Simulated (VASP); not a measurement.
OSZICAR of a VASP run on Ti₃AlC (space group Pm-3m):

File OSZICAR:
```
       N       E                     dE             d eps       ncg     rms          rms(c)
DAV:   1     0.520046279203E+03    0.52005E+03   -0.21934E+04  1008   0.197E+03
DAV:   2     0.246919229517E+02   -0.49535E+03   -0.49140E+03  1000   0.582E+02
DAV:   3    -0.451263808056E+02   -0.69818E+02   -0.68794E+02  1820   0.181E+02
DAV:   4    -0.514106047760E+02   -0.62842E+01   -0.62448E+01  1447   0.490E+01
DAV:   5    -0.517740190596E+02   -0.36341E+00   -0.36021E+00  1615   0.109E+01    0.249E+01
DAV:   6    -0.418578967173E+02    0.99161E+01   -0.74905E+01  1410   0.662E+01    0.606E+00
DAV:   7    -0.419536288300E+02   -0.95732E-01   -0.55694E+00  1289   0.152E+01    0.413E+00
DAV:   8    -0.419425582510E+02    0.11071E-01   -0.71654E-01  1419   0.473E+00    0.144E+00
DAV:   9    -0.419343074834E+02    0.82508E-02   -0.32411E-01  1527   0.295E+00    0.761E-01
DAV:  10    -0.419309605436E+02    0.33469E-02   -0.43260E-02  1436   0.149E+00    0.316E-01
DAV:  11    -0.419310793617E+02   -0.11882E-03   -0.46045E-03  1480   0.494E-01    0.603E-02
DAV:  12    -0.419310968234E+02   -0.17462E-04   -0.31433E-04  1512   0.110E-01    0.137E-02
DAV:  13    -0.419310958675E+02    0.95596E-06   -0.15596E-05  1511   0.310E-02    0.375E-03
DAV:  14    -0.419310954985E+02    0.36896E-06   -0.36364E-06  1076   0.173E-02
   1 F= -.41931095E+02 E0= -.41931396E+02  d E =-.419311E+02
```

Task: Which electronic solver shows in the log?

Result: It is blocked Davidson (ALGO = Normal, or the opening steps of other solvers). The INCAR had ALGO = Normal.

Task: Can the final energy be trusted as converged?

Result: Self-consistency was reached. It stopped with EDIFF = 1E-6, NELM = 100, NSW = 60 and EDIFFG = -0.02 after 1 ionic step (PBEsol GGA, plane waves, VASP's PBE PAW potentials (set 64)).

The structure comes from a computed database's Ti3AlC entry (Pm-3m); how it stands against other phases isn't given here. It was relaxed first. The start is the result of an earlier pass. The electron count is odd and the run is not spin-polarised, which forces a metal.
